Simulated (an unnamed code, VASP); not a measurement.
# Cross-check of Zn38Se23S15 between VASP and the unnamed code, part 2 of 2

One calculation is typed for both programs; each brings its own data sets. How far apart do they land? The cell is taken from a series of runs on this material, whose earlier steps may have relaxed, scaled, displaced or heated it; both programs get it as it stands.

VASP 6.6.1 and the unnamed code.

So far: The starting structure; the unnamed code: single point, PBEsol.

## Step 3: VASP: single point, PBEsol

Level of this step: PBEsol; plane waves and PAW (Zn, Se, S) (VASP).

The same cell, functional, mesh and smearing now go to VASP, with its own data sets.

Lines of VASP's logs that name or quote its potential files are left out.

File INCAR:

```
SYSTEM = Zn38Se23S15
PREC = Accurate
ENCUT = 500
EDIFF = 1E-06
NELM = 120
ISMEAR = 0
SIGMA = 0.05
LREAL = Auto
ALGO = Normal
GGA = PS
NBANDS = 400
LORBIT = 11
LWAVE = .FALSE.
LCHARG = .FALSE.
ISIF = 2
LASPH = .TRUE.
GGA_COMPAT = .FALSE.
NCORE = 2
```

File POSCAR:

```
Zn38Se23S15
1.0
   11.9218000000      0.0000000000      0.0000000000
    0.0000000000     11.9218000000      0.0000000000
    0.0000000000      0.0000000000     11.9218000000
Zn Se S
38 23 15
Direct
    0.0321200000      0.4405900000      0.0275600000
    0.4804900000      0.0597900000      0.7202300000
    0.6640200000      0.9762200000      0.9526500000
    0.3050200000      0.7612600000      0.7191000000
    0.7875100000      0.6853000000      0.4577900000
    0.6421000000      0.2840000000      0.0795900000
    0.7065600000      0.3502000000      0.8117700000
    0.9560100000      0.8165200000      0.2274400000
    0.8187400000      0.3008100000      0.3184400000
    0.0596100000      0.4759100000      0.3038400000
    0.5675300000      0.8417200000      0.6106100000
    0.3772900000      0.0096900000      0.4476900000
    0.3769300000      0.9133800000      0.9582600000
    0.2331000000      0.5912400000      0.1280500000
    0.3626900000      0.3029500000      0.5394600000
    0.4246600000      0.3824600000      0.1799200000
    0.4429000000      0.5290700000      0.6523200000
    0.6197700000      0.6515900000      0.8890900000
    0.0332100000      0.9099800000      0.5291500000
    0.8316800000      0.5697300000      0.1656200000
    0.8889200000      0.1377700000      0.1793700000
    0.7021400000      0.9790700000      0.3320800000
    0.8061100000      0.5021000000      0.7037200000
    0.1593300000      0.2131100000      0.7647500000
    0.8987900000      0.7742700000      0.8653300000
    0.1188800000      0.0051600000      0.7079700000
    0.6169800000      0.2861700000      0.4360200000
    0.6234300000      0.4657600000      0.3523600000
    0.8350900000      0.0124800000      0.6180600000
    0.9646600000      0.0396900000      0.9397600000
    0.3574900000      0.4051600000      0.8633700000
    0.1689400000      0.0899300000      0.1450800000
    0.4318900000      0.7533200000      0.3978000000
    0.0351600000      0.5703300000      0.7145000000
    0.1085700000      0.1236800000      0.3830400000
    0.1612700000      0.6386000000      0.4480800000
    0.4420400000      0.0968500000      0.1593100000
    0.5393800000      0.7545600000      0.1789600000
    0.9738700000      0.2615100000      0.9281800000
    0.2349900000      0.5794600000      0.7944700000
    0.5380200000      0.3383300000      0.6372000000
    0.7646000000      0.7093200000      0.7412700000
    0.0595800000      0.9189500000      0.0685200000
    0.5746400000      0.4298500000      0.9473700000
    0.2248100000      0.3898200000      0.0428700000
    0.3615400000      0.9126700000      0.2284000000
    0.3377100000      0.5936500000      0.3210100000
    0.9081300000      0.0579800000      0.3719000000
    0.1883600000      0.4336400000      0.5282600000
    0.0050500000      0.3631400000      0.6810400000
    0.2500400000      0.7518700000      0.9957400000
    0.7813200000      0.7565200000      0.0454100000
    0.5648300000      0.0559900000      0.5184200000
    0.2382600000      0.1227600000      0.5512700000
    0.4375400000      0.2318900000      0.3357800000
    0.5819500000      0.6371300000      0.4875900000
    0.0927900000      0.2779900000      0.2327200000
    0.9814000000      0.7126900000      0.5418800000
    0.5801900000      0.5463800000      0.1664200000
    0.7976100000      0.2070000000      0.5720500000
    0.6628800000      0.0979000000      0.1431200000
    0.4814600000      0.7054300000      0.7457500000
    0.3355200000      0.1043200000      0.0152200000
    0.8234800000      0.3571600000      0.1110500000
    0.0433000000      0.6414900000      0.1873300000
    0.5446700000      0.8296000000      0.9871600000
    0.7466800000      0.1929200000      0.9007700000
    0.6684300000      0.9959000000      0.7540300000
    0.3767100000      0.2323900000      0.7836700000
    0.0256100000      0.6233400000      0.9118900000
    0.9598700000      0.9290700000      0.7580500000
    0.1310300000      0.9233000000      0.3024100000
    0.8510300000      0.4943800000      0.3742700000
    0.2554500000      0.8403800000      0.5179500000
    0.3072100000      0.9575400000      0.7757200000
    0.7588200000      0.7942600000      0.2937400000
```

File KPOINTS:

```
Automatic mesh
0
Gamma
1 1 1
0 0 0
```

PAW data sets: Zn, Se and S (PBE family, release 64).

The run is started by

```sh
$ mpirun -np 8 vasp_gam
```

Numbers of over 12 decimals in the logs are rounded to 6 here.

Log:

```text
[banner, memory and clock lines left out]
running    8 mpi-ranks, on    1 nodes
[...]
|                                                                             |
|               ----> ADVICE to this user running VASP <----                  |
|                                                                             |
|     You enforced a specific xc type in the INCAR file but a different       |
|     [... a line on the potential file left out ...]
|     I HOPE YOU KNOW WHAT YOU ARE DOING!                                     |
|                                                                             |

 LDA part: xc-table for (Slater+PW92), standard interpolation
 POSCAR, INCAR and KPOINTS ok, starting setup
[...]
entering main loop
       N       E                     dE             d eps       ncg     rms          rms(c)
DAV:   1     0.880706691927E+04    0.88071E+04   -0.31112E+05   800   0.218E+03
DAV:   2     0.184315855962E+04   -0.69639E+04   -0.68095E+04   800   0.588E+02
DAV:   3     0.227614970918E+02   -0.18204E+04   -0.17075E+04   872   0.230E+02
DAV:   4    -0.228272878964E+03   -0.25103E+03   -0.24158E+03   904   0.829E+01
[...]
DAV:  19    -0.220974214506E+03   -0.43929E-05   -0.48798E-05   872   0.257E-02    0.111E-02
DAV:  20    -0.220974215066E+03   -0.56002E-06   -0.10382E-05   848   0.135E-02    0.492E-03
DAV:  21    -0.220974215415E+03   -0.34948E-06   -0.22188E-06   464   0.816E-03
   1 F= -.22097422E+03 E0= -.22094344E+03  d E =-.615513E-01
```

Hardware: 8 MPI ranks of Intel Xeon Platinum 8488C (Sapphire Rapids), shared host.

Parts of OUTCAR (step 3):

```text
  FREE ENERGIE OF THE ION-ELECTRON SYSTEM (eV)
  ---------------------------------------------------
  free  energy   TOTEN  =      -220.9742154150 eV

  energy  without entropy=     -220.9126641543  energy(sigma->0) =     -220.94343978
```

The run ends at a pressure of -4.37 GPa, with forces up to 2.1 eV/Å.

## Step 4: Differences

Known differences besides the potentials themselves: the data sets hold 914 valence electrons in the unnamed code (on its default PAW (the set named soft_2) files) and 684 in VASP; the cutoff is 420 eV in the unnamed code and 500 eV in VASP (PREC = Accurate, projectors in real space); the unnamed code makes its cores anew for this functional, VASP keeps those of its PBE data sets. Total energies have different zeros and are not compared.

Compared:

```
      quantity  unnamed  VASP  difference
pressure (GPa)   -4.51  -4.37       -0.13
```

Forces on 8 of the 76 atoms, those with the largest forces and the largest differences (eV/Å; atoms numbered as in POSCAR):

```
atom         unnamed x, y, z            VASP x, y, z
Zn26    1.820, 0.458, -0.240    1.828, 0.467, -0.244
Se41    0.165, 0.721, -0.507    0.191, 0.714, -0.491
Se42  -0.690, -1.341, -0.888  -0.706, -1.335, -0.917
Se44   -0.759, 0.646, -1.314   -0.775, 0.671, -1.313
Se45    1.901, 0.784, -0.088    1.918, 0.767, -0.086
Se46    1.500, -0.506, 1.248    1.498, -0.519, 1.253
Se53  -0.386, -1.278, -0.826  -0.362, -1.270, -0.831
 S74    0.741, -1.491, 0.484    0.741, -1.490, 0.487
```

The forces differ by 9.2 meV/Å r.m.s., which is 1.6 % of the r.m.s. force of 0.595 eV/Å (both taken over all components).

## Step 5: What came out

```json
{
  "r.m.s. force difference (single point, PBEsol)": "1.6 % of the r.m.s. force"
}
```

**Reading.** The r.m.s. force difference is 1.6 % of the r.m.s. force (single point, PBEsol), within the 3 % picked in this series as the mark of a large difference. The data sets hold unlike numbers of valence electrons (914 in the unnamed code and 684 in VASP), so part of the differences may come from the potentials. Such differences can come from data sets, numerical settings and the points named under the comparisons, not from the functional's error against experiment.

[Lines on the potential files, build, host, timing and source positions are cut from VASP's logs without a mark.]

[Logs are printed without paths, hosts, clocks, repeated set-up lines and the standing remarks that a program may print on its own settings, such as how far it seeks lower states.]

[Hosts, paths, dates, database ids (printed as entryN), source tags and the programs' standing remarks are cut or masked in the printed files.]

[VASP runs that did not converge can be left out without a line of their own.]
